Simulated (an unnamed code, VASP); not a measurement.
# WS2 in two plane-wave programs

Wanted: the spread between two codes on one cell, functional and k mesh. Of the first pair: The structure shown is the start of the unnamed-code relaxation below; VASP solves that cell, so the two are compared at the walk's first step.

Main program and level: unnamed code; plane waves, with VASP 6.6.1 beside it; PBEsol.

## Step 1: Starting point

The cell holds 3 atoms: 1 W and 2 S. Cell: a = 3.170 Å, b = 3.170 Å, c = 30.000 Å, α = 90.0°, β = 90.0°, γ = 120.0°. Vacuum lies along c. The height across the vacuum is the one that the program set for its solve, not the one typed.

## Step 2: unnamed code: relaxation, PBEsol

The unnamed code runs on its PAW soft_1 files.

The two programs are compared at the cell with which this relaxation starts, whose forces are those of its first step.

input.yaml

```yaml
crystal:
  lattice:
    - [3.17, 0.0, 0.0]
    - [-1.585, 2.7453, 0.0]
    - [0.0, 0.0, 20.0]
  atoms:
    - { symbol: W, position: [0.333333, 0.666667, 0.5] }
    - { symbol: S, position: [0.666667, 0.333333, 0.5775] }
    - { symbol: S, position: [0.666667, 0.333333, 0.4225] }
  periodic: [true, true, false]
kpoints:
  mp_grid: { grid: [12, 12, 1] }
hamiltonian:
  xc: pbesol
  pseudopotentials: { kind: paw, paw: { folder: soft_1 }, xc_functional: pbe }
scf:
  occupations: { method: gaussian, width: 0.02 }
output:
  forces: true
  stress: true
  eigenvalues: true
relax:
  adjacent_minimum: "off"
  f_tol: 0.005
  max_steps: 80
  cell: { stress_2d_tol: 0.02 }
```

The run is started by

```bash
$ dft run input.yaml --threads 4 --pin off --max-ram 16384MiB --backend cpu --events-out ev --progress --plain --runs-dir out
```

Numbers of over 12 decimals in the logs are rounded to 6 here.

What it wrote:

```text
Warning: crystal.periodic: the lattice vector that does not repeat stood 0.000° off the slab's normal, 20.000 Å along it as the deck builds it. The run solves the slab on a vector along the normal, 30.000 Å long, with every atom where it was (on the deck's vector they left 16.90 Å outside them, and the widest stretch free of ions among them is 1.55 Å). A fractional position that the run reports is one of the run's ce [...]
Warning: the atoms were moved onto the symmetric positions of the space group found under crystal.symmetry.tolerance 1.0e-5 (fractional; no operation is sought that the atoms, as they stand in a round, miss by more than twice it, and no atom is moved by as much as it), and the run uses the moved positions. Before a round's move an operation carried an atom to 4.23e-6 Å from where it should land, the largest such dist [...]
[...]
SCF iter   7: F=-12030.065467 eV  HF=-12030.065467 eV  |F-HF|=1.02e-7  |Δ(HF+E_count)|=   5.96e-8  Δρ=6.80e-6  dr2=1.39e-7  ethr=1.15e-9  ⟨swp⟩=11.5  Hψ=2119  notcnv=0
SCF 2 converged in 7 iterations: F = -12030.065467 eV  dr2 = 1.39e-7
relax step   2: F+E_penalty+E_count = -12030.06546658 eV  Δ(F+E_penalty+E_count) = -2.607e-3 eV  max|allowed force component| = 2.153e-1 eV/Å  Δτ_max = 0.0334 Å  P = +0.504 N/m  Ω = 254.493 Å³  energy of the carried Pulay correction = +4.425e-4 eV  fix = [c, alpha, beta]  reactions: c +0.000 N/m  (7 SCF iters, dr2 threshold 3.00e-7 eV, accepted)
[...]
relax step   3: F+E_penalty+E_count = -12030.07021688 eV  Δ(F+E_penalty+E_count) = -4.750e-3 eV  max|allowed force component| = 9.969e-3 eV/Å  Δτ_max = 0.0163 Å  P = -0.058 N/m  Ω = 257.223 Å³  energy of the carried Pulay correction = +2.577e-4 eV  fix = [c, alpha, beta]  reactions: c -0.000 N/m  (6 SCF iters, dr2 threshold 3.00e-7 eV, accepted)
[...]
relax step   4: F+E_penalty+E_count = -12030.07023149 eV  Δ(F+E_penalty+E_count) = -1.462e-5 eV  max|allowed force component| = 1.149e-3 eV/Å  Δτ_max = 0.0002 Å  P = -0.007 N/m  Ω = 257.135 Å³  energy of the carried Pulay correction = +2.636e-4 eV  fix = [c, alpha, beta]  reactions: c -0.000 N/m  (5 SCF iters, dr2 threshold 6.21e-9 eV, accepted)
[...]
relax step   5: F+E_penalty+E_count = -12030.06998811 eV  Δ(F+E_penalty+E_count) = +2.434e-4 eV  max|allowed force component| = 1.041e-3 eV/Å  Δτ_max = 0.0000 Å  P = -0.010 N/m  Ω = 257.135 Å³  fix = [c, alpha, beta]  reactions: c -0.000 N/m  stress off target by 9.80e-3 N/m on what of the cell is left free  SCF on the basis re-selected at this cell (its energy is not comparable with the rows above)  (8 SCF iters)
basis re-selected at this cell: Δ(F+E_penalty+E_count) = +2.434e-4 eV, ΔP = -0.002 N/m vs the last step (what re-selecting the basis moved, of the pressure what is left beyond the Pulay correction that the steps carried, after the strain that the cell walked since its last selection, with what the two solves' SCF thresholds leave and, on support functions, any second-order correction that the steps lacked; it is no m [...]
SCF converged after 8 iterations
Free energy (F): -12030.069988 eV
Harris-Foulkes:  -12030.069988 eV  (|F-HF|=1.46e-11)
Internal energy: -12030.069988 eV  (E = F + TS)
E sigma→0 (E₀):  -12030.069988 eV
Fermi energy:    -4.770376 eV
--- Per-component energies (eV) ---
  E_band       = -623.223935
  E_kinetic    = 634.938616
  E_local      = -44839.154740  (includes V_loc(G=0)·N_el)
  E_nonlocal   = 46.825631
  E_hartree    = 22057.526493
  E_xc         = -442.731149
  E_vxc        = -397.333862  (∫ρ·V_xc dr)
  E_paw        = -9635.711887  (= ΣΔE_a)
  E_vpaw       = -183.552673  (= ΣTr[D̂ρ^β])
  E_aug_tail   = 0.000155  (compensation charges beyond the density's cutoff)
  E_ewald      = 20147.891137
  E_core_change = 0.345757  (= ΣΔE_core)
  E_smearing   = -0.000000  (= −TS)
  E_closure    = 0.000000  (closes the sum)
  Σ components = -12030.069988   (vs F -12030.069988, Δ=0.00e0)
--- Forces (eV/Å), atoms counted from 1 ---
  atom   1  W      0.00000000     0.00000000    -0.00000000
  atom   2  S      0.00000000     0.00000000    -0.00104145
  atom   3  S      0.00000000     0.00000000     0.00104145
  max |Σ_I F_I| component: 2.78e-17 eV/Å
--- 2D stress c σ (N/m, compression-positive) ---
       -0.009799       0.000000      -0.000000
       -0.000000      -0.009799       0.000000
       -0.000000       0.000000      -0.000000
  P = ½ c Tr σ = -0.0098 N/m
--- Band table (eV; the first three rows and the last of 19) ---
  k-point 0: bands = ["-79.6037", "-43.8892", "-43.6915", "-43.6915", "-20.6361", "-18.9330", "-12.2365", "-8.5942", "-8.5942", "-7.9205", "-7.3088", "-7.3088", "-5.8637", "-2.7486", "-2.7486", "-2.5713", "-2.5713"]
  k-point 1: bands = ["-79.6023", "-43.8845", "-43.7178", "-43.6976", "-20.5149", "-18.8888", "-12.0932", "-8.9024", "-8.4747", "-8.3142", "-7.4982", "-7.1241", "-5.9127", "-2.8842", "-2.8596", "-2.6820", "-2.5247"]
  k-point 2: bands = ["-79.5987", "-43.8714", "-43.7891", "-43.7142", "-20.1694", "-18.7629", "-11.7090", "-9.6103", "-8.9779", "-8.1451", "-7.9377", "-7.1266", "-6.1593", "-3.3431", "-2.9197", "-2.8546", "-2.0146"]
  k-point 18: bands = ["-79.5811", "-43.9766", "-43.9386", "-43.8085", "-18.0231", "-17.9601", "-11.6678", "-11.2136", "-10.3399", "-9.6374", "-9.0469", "-8.1387", "-5.7387", "-3.8021", "-2.4333", "-1.5719", "0.0297"]
--- Relaxed structure (4 steps of the walk, 4 accepted, 1 SCFs on fresh bases) ---
  F+E_penalty+E_count = -12030.06998811 eV   max|allowed force component| = 1.041e-3 eV/Å   (the final SCF, on the basis selected at the relaxed cell)
  cell:  # Å, volume = 257.1353 Å³
    - [3.145973, 0.0, 0]
    - [-1.572986, 2.724492, 0]
    - [0, 0, 30.0]
  atoms:
    - { symbol: W, position: [0.333333, 0.666667, 0.333333] }
    - { symbol: S, position: [0.666667, 0.333333, 0.385562] }
    - { symbol: S, position: [0.666667, 0.333333, 0.281104] }
```

Run time: 14 s. Hardware: 4 threads of Arm Neoverse V2, shared host; peak memory 0.53 GiB.

The column dr2 measures how far the density is from self-consistency, as an energy; F and HF (Harris–Foulkes) agree once it is small.

## Step 3: VASP: single point, PBEsol, start cell, pair 1

The same cell, functional, mesh and smearing now go to VASP, with its own data sets.

Lines of VASP's logs that name or quote its potential files are left out.

INCAR

```
SYSTEM = WS2
PREC = Accurate
ENCUT = 520
EDIFF = 1E-06
NELM = 120
ISMEAR = 0
SIGMA = 0.02
LREAL = .FALSE.
ALGO = Normal
GGA = PS
NBANDS = 15
LASPH = .TRUE.
LORBIT = 11
LWAVE = .FALSE.
LCHARG = .FALSE.
ISIF = 2
LDIPOL = .TRUE.
IDIPOL = 3
DIPOL = 0.5 0.5 0.333
LVHAR = .TRUE.
GGA_COMPAT = .FALSE.
EFERMI = MIDGAP
NELMDL = -8
KPAR = 2
```

POSCAR

```
WS2
1.0
    3.1700000000      0.0000000000      0.0000000000
   -1.5850000000      2.7453000000      0.0000000000
    0.0000000000      0.0000000000     30.0000000000
W S
1 2
Direct
    0.3333333333      0.6666666667      0.3333333333
    0.6666666667      0.3333333333      0.3850000000
    0.6666666667      0.3333333333      0.2816666667
```

KPOINTS

```
Automatic mesh
0
Gamma
12 12 1
0 0 0
```

PAW data sets: W and S (PBE family, release 64).

The run is started by

```bash
$ mpirun -np 2 vasp_std
```

What it wrote:

```text
[banner, memory and clock lines left out]
running    2 mpi-ranks, on    1 nodes
 distrk:  each k-point on    1 cores,    2 groups
 distr:  one band on    1 cores,    1 groups

 POSCAR found type information on POSCAR W S
 POSCAR found :  2 types and       3 ions
|                                                                             |
|               ----> ADVICE to this user running VASP <----                  |
|                                                                             |
|     You enforced a specific xc type in the INCAR file but a different       |
|     [... a line on the potential file left out ...]
|     I HOPE YOU KNOW WHAT YOU ARE DOING!                                     |
|                                                                             |

 LDA part: xc-table for (Slater+PW92), standard interpolation
 POSCAR, INCAR and KPOINTS ok, starting setup
 FFT: planning ... GRIDC
 FFT: planning ... GRID_SOFT
 FFT: planning ... GRID
 WAVECAR not read
 entering main loop
       N       E                     dE             d eps       ncg     rms          rms(c)
DAV:   1     0.141494173533E+03    0.14149E+03   -0.58028E+03   570   0.848E+02
DAV:   2    -0.680215415719E+01   -0.14830E+03   -0.13747E+03   972   0.163E+02
DAV:   3    -0.262355741980E+02   -0.19433E+02   -0.19276E+02   787   0.737E+01
DAV:   4    -0.266574211944E+02   -0.42185E+00   -0.41978E+00   789   0.136E+01
DAV:   5    -0.266674733014E+02   -0.10052E-01   -0.10049E-01   747   0.203E+00
DAV:   6    -0.266678465350E+02   -0.37323E-03   -0.37319E-03   812   0.389E-01
DAV:   7    -0.266678626833E+02   -0.16148E-04   -0.16148E-04   804   0.728E-02
DAV:   8    -0.266678633924E+02   -0.70913E-06   -0.70912E-06   755   0.151E-02    0.290E+01
DAV:   9    -0.255159244779E+02    0.11519E+01   -0.30318E+00   855   0.124E+01    0.126E+01
DAV:  10    -0.253674800670E+02    0.14844E+00   -0.97230E-01   738   0.781E+00    0.591E+00
DAV:  11    -0.253031465971E+02    0.64333E-01   -0.14202E-01   731   0.324E+00    0.955E-01
DAV:  12    -0.253015156871E+02    0.16309E-02   -0.25644E-02   808   0.111E+00    0.470E-01
DAV:  13    -0.252998061661E+02    0.17095E-02   -0.72652E-03   787   0.607E-01    0.168E-01
DAV:  14    -0.252997581692E+02    0.47997E-04   -0.55726E-04   773   0.193E-01    0.545E-02
[...]
DAV:  19    -0.253000222558E+02   -0.79574E-04   -0.53837E-06   661   0.114E-02    0.836E-03
DAV:  20    -0.253000328471E+02   -0.10591E-04   -0.34995E-07   643   0.312E-03    0.183E-03
DAV:  21    -0.253000555156E+02   -0.22668E-04   -0.52510E-07   542   0.260E-03    0.131E-03
DAV:  22    -0.253000627535E+02   -0.72379E-05   -0.57140E-07   619   0.193E-03    0.469E-04
DAV:  23    -0.253000710718E+02   -0.83183E-05   -0.25479E-07   573   0.166E-03    0.507E-04
DAV:  24    -0.253000738076E+02   -0.27358E-05   -0.86495E-08   621   0.843E-04    0.221E-04
DAV:  25    -0.253000753889E+02   -0.15813E-05   -0.28430E-08   558   0.461E-04    0.680E-05
DAV:  26    -0.253000762967E+02   -0.90779E-06   -0.17227E-08   579   0.347E-04
   1 F= -.25300076E+02 E0= -.25300076E+02  d E =0.000000E+00
```

Parts of OUTCAR (step 3):

```text
ion  position               nearest neighbor table
   1  0.333  0.667  0.333-   3 2.40   2 2.40   3 2.40   3 2.40   2 2.40   2 2.40
   2  0.667  0.333  0.385-   1 2.40   1 2.40   1 2.40
   3  0.667  0.333  0.282-   1 2.40   1 2.40   1 2.40

  LATTYP: Found a hexagonal cell.
 ALAT       =     3.1700000000
 C/A-ratio  =     9.4637223975

 Subroutine GETGRP returns: Found 12 space group operations
 (whereof  6 operations were pure point group operations)

The static configuration has the point symmetry C_3v.
 The point group associated with its full space group is D_3h.

 Found     19 irreducible k-points:

   k-points           NKPTS =     19   k-points in BZ     NKDIM =     19   number of bands    NBANDS=     15

   dimension x,y,z NGX =    24 NGY =   24 NGZ =  224
   dimension x,y,z NGXF=    48 NGYF=   48 NGZF=  448

   ENCUT  =  520.0 eV  38.22 Ry    6.18 a.u.   5.89  5.89 55.78*2*pi/ulx,y,z

   NELECT =      18.0000    total number of electrons

 k-points in reciprocal lattice and weights: Automatic mesh
   0.00000000  0.00000000  0.00000000       0.007
   0.08333333  0.00000000  0.00000000       0.042
   0.16666667  0.00000000  0.00000000       0.042
   0.25000000 -0.00000000  0.00000000       0.042
   0.33333333 -0.00000000  0.00000000       0.042
   0.41666667 -0.00000000  0.00000000       0.042
   0.50000000 -0.00000000  0.00000000       0.021
   0.08333333  0.08333333  0.00000000       0.042
   0.16666667  0.08333333  0.00000000       0.083
[...]
0.33333333  0.25000000  0.00000000       0.083
   0.33333333  0.33333333  0.00000000       0.014

 dipolmoment           0.000000      0.000000      0.000002 electrons x Angstroem

 average (electrostatic) potential at core
       1 -48.7261       2 -94.8403       3 -94.8403

 E-fermi :  -2.5380

 k-point     1 :       0.0000    0.0000    0.0000
  band No.  band energies     occupation
    ...
      5      -6.3803      2.00000
      6      -5.4883      2.00000
      7      -5.0893      2.00000
      8      -5.0893      2.00000
      9      -3.4385      2.00000
     10      -0.4837      0.00000
     11      -0.4837      0.00000
     12      -0.2625      0.00000
     13      -0.2625      0.00000
     14       1.6761      0.00000
    ...

 k-point     2 :       0.0833    0.0000    0.0000
  band No.  band energies     occupation
    ...
      5      -6.2638      2.00000
      6      -5.9464      2.00000
      7      -5.2729      2.00000
      8      -4.8282      2.00000
      9      -3.5009      2.00000
     10      -0.5917      0.00000
     11      -0.5540      0.00000
     12      -0.3728      0.00000
     13      -0.2626      0.00000
     14       1.9908      0.00000
    ...

 k-point     3 :       0.1667    0.0000    0.0000
  band No.  band energies     occupation
    ...
      5      -6.6258      2.00000
      6      -5.9412      2.00000
      7      -5.7007      2.00000
      8      -4.7850      2.00000
      9      -3.7799      2.00000
     10      -0.9721      0.00000
     11      -0.6146      0.00000
     12      -0.5817      0.00000
     13       0.2462      0.00000
     14       2.4816      0.00000
    ...

  Total       -0.7191729     -0.7191726      0.4220168      0.0000000      0.0000000      0.0000000
  in kB       -4.4134027     -4.4134010      2.5898227      0.0000000      0.0000000      0.0000000
  external PRESSURE =      -2.0789937 kB  Pullay stress =       0.0000000 kB

  energy-cutoff  :      520.00
  volume of cell :      261.08
      direct lattice vectors                 reciprocal lattice vectors
     3.170000000  0.000000000  0.000000000     0.315457413  0.182129458  0.000000000
    -1.585000000  2.745300000  0.000000000     0.000000000  0.364258915  0.000000000
     0.000000000  0.000000000 30.000000000     0.000000000  0.000000000  0.033333333

 POSITION                                       TOTAL-FORCE (eV/Angst)
 -----------------------------------------------------------------------------------
     -0.00000      1.83020     10.00000         0.000000      0.000000      0.000000
      1.58500      0.91510     11.55000        -0.000000      0.000000      0.144113
      1.58500      0.91510      8.45000         0.000000     -0.000000     -0.144113
 -----------------------------------------------------------------------------------
    total drift:                               -0.000000      0.000003      0.000040

  FREE ENERGIE OF THE ION-ELECTRON SYSTEM (eV)
  ---------------------------------------------------
  free  energy   TOTEN  =       -25.3000762967 eV

  energy  without entropy=      -25.3000762967  energy(sigma->0) =      -25.30007630

 vacuum level on the upper side and lower side of the slab         2.325         2.325

 total charge
# of ion       s       p       d       tot
------------------------------------------
    1        0.568   0.724   4.306   5.598
    2        1.352   2.350   0.000   3.702
    3        1.352   2.350   0.000   3.702
--------------------------------------------------
tot          3.271   5.424   4.306  13.002

[... 3 further parts left out ...]
```

The run ends at a pressure of -0.21 GPa, with forces up to 0.14 eV/Å.

## Step 4: Side by side

Known differences besides the potentials themselves: the unnamed code cuts the interaction across the vacuum, VASP repeats the sheet with a dipole correction (LDIPOL); the data sets hold 26 valence electrons in the unnamed code (on its PAW soft_1 files) and 18 in VASP; the unnamed code makes its cores anew for this functional, VASP keeps those of its PBE data sets; the unnamed code takes its cutoff from its data sets, VASP runs at 520 eV. Total energies have different zeros and are not compared.

Forces (eV/Å; atoms numbered as in POSCAR):

```
atom       unnamed x, y, z          VASP x, y, z
  W1   0.000, 0.000, 0.000   0.000, 0.000, 0.000
  S2   0.000, 0.000, 0.166   0.000, 0.000, 0.144
  S3  0.000, 0.000, -0.166  0.000, 0.000, -0.144
```

The forces differ by 10 meV/Å r.m.s., which is 15.4 % of the r.m.s. force of 0.068 eV/Å (both taken over all components). Where the cell holds vacuum, a pressure given here is an average over it and none of the material.

## Step 5: unnamed code: relaxation, PBEsol

This run makes the geometry at which the two programs are then compared.

The structure compared here is the end of the unnamed-code relaxation.

This is the run of step 2 again, met here at its other cell.

## Step 6: VASP: single point, PBEsol, relaxed cell, pair 2

The same cell, functional, mesh and smearing now go to VASP, with its own data sets.

INCAR is that of step 3.

POSCAR

```
WS2
1.0
    3.1459725060      0.0000000000      0.0000000000
   -1.5729862530      2.7244921098      0.0000000000
    0.0000000000      0.0000000000     30.0000000000
W S
1 2
Direct
    0.3333333333      0.6666666667      0.3333333333
    0.6666666667      0.3333333333      0.3855624159
    0.6666666667      0.3333333333      0.2811042508
```

KPOINTS is that of step 3.

The run is started by

```bash
$ mpirun -np 2 vasp_std
```

What it wrote:

```text
[banner, memory and clock lines left out]
running    2 mpi-ranks, on    1 nodes
[...]
[... a notice as in an earlier step ...]

 LDA part: xc-table for (Slater+PW92), standard interpolation
 POSCAR, INCAR and KPOINTS ok, starting setup
[...]
entering main loop
       N       E                     dE             d eps       ncg     rms          rms(c)
DAV:   1     0.139737925253E+03    0.13974E+03   -0.57150E+03   570   0.848E+02
DAV:   2    -0.844500820284E+01   -0.14818E+03   -0.13828E+03   981   0.164E+02
DAV:   3    -0.262990006680E+02   -0.17854E+02   -0.17729E+02   808   0.718E+01
DAV:   4    -0.266478107612E+02   -0.34881E+00   -0.34730E+00   759   0.127E+01
[...]
DAV:  24    -0.253084865053E+02   -0.32237E-05   -0.10284E-07   607   0.904E-04    0.217E-04
DAV:  25    -0.253084885069E+02   -0.20016E-05   -0.42162E-08   565   0.554E-04    0.101E-04
DAV:  26    -0.253084892605E+02   -0.75367E-06   -0.14855E-08   607   0.352E-04
   1 F= -.25308489E+02 E0= -.25308489E+02  d E =0.000000E+00
```

Parts of OUTCAR (step 6):

```text
  Total       -0.1631660     -0.1631660     -0.0955503     -0.0000000     -0.0000000      0.0000000
  in kB       -1.0166664     -1.0166664     -0.5953619     -0.0000000     -0.0000000      0.0000000
  external PRESSURE =      -0.8762316 kB  Pullay stress =       0.0000000 kB

 POSITION                                       TOTAL-FORCE (eV/Angst)
 -----------------------------------------------------------------------------------
     -0.00000      1.81633     10.00000        -0.000000     -0.000000      0.000000
      1.57299      0.90816     11.56687         0.000000      0.000000     -0.022427
      1.57299      0.90816      8.43313         0.000000      0.000000      0.022427
 -----------------------------------------------------------------------------------
    total drift:                               -0.000000      0.000000      0.000001

  FREE ENERGIE OF THE ION-ELECTRON SYSTEM (eV)
  ---------------------------------------------------
  free  energy   TOTEN  =       -25.3084892605 eV

  energy  without entropy=      -25.3084892605  energy(sigma->0) =      -25.30848926

[... 1 part as in an earlier step ...]

[... 2 further parts left out ...]
[key lines of the parts left out:]
E-fermi :  -2.3941
```

The run ends at a pressure of -0.09 GPa, with forces up to 0.022 eV/Å.

## Step 7: Comparison

What differs besides the data sets and the points named for the pairs above, as far as they apply: the data sets hold 26 valence electrons in the unnamed code (on its PAW soft_1 files) and 18 in VASP. Total energies have different zeros and are not compared.

Compared:

```
              quantity  unnamed  VASP  difference
gap on the k mesh (eV)   1.937  1.933      +0.003
```

The largest component of a force difference here is 21 meV/Å. A gap on the mesh is an upper bound, since the band edges may lie between its points; neither run holds spin-orbit coupling, which can move the band edges of a compound of W. Where the cell holds vacuum, a pressure given here is an average over it and none of the material.

(Continued in part 2 of 2.)

[Lines on the potential files, build, host, timing and source positions are cut from VASP's logs without a mark.]

[Logs are printed without paths, hosts, clocks, repeated set-up lines and the standing remarks that a program may print on its own settings, such as how far it seeks lower states.]

[Hosts, paths, dates, database ids (printed as entryN), source tags and the programs' standing remarks are cut or masked in the printed files.]

[VASP runs that did not converge can be left out without a line of their own.]
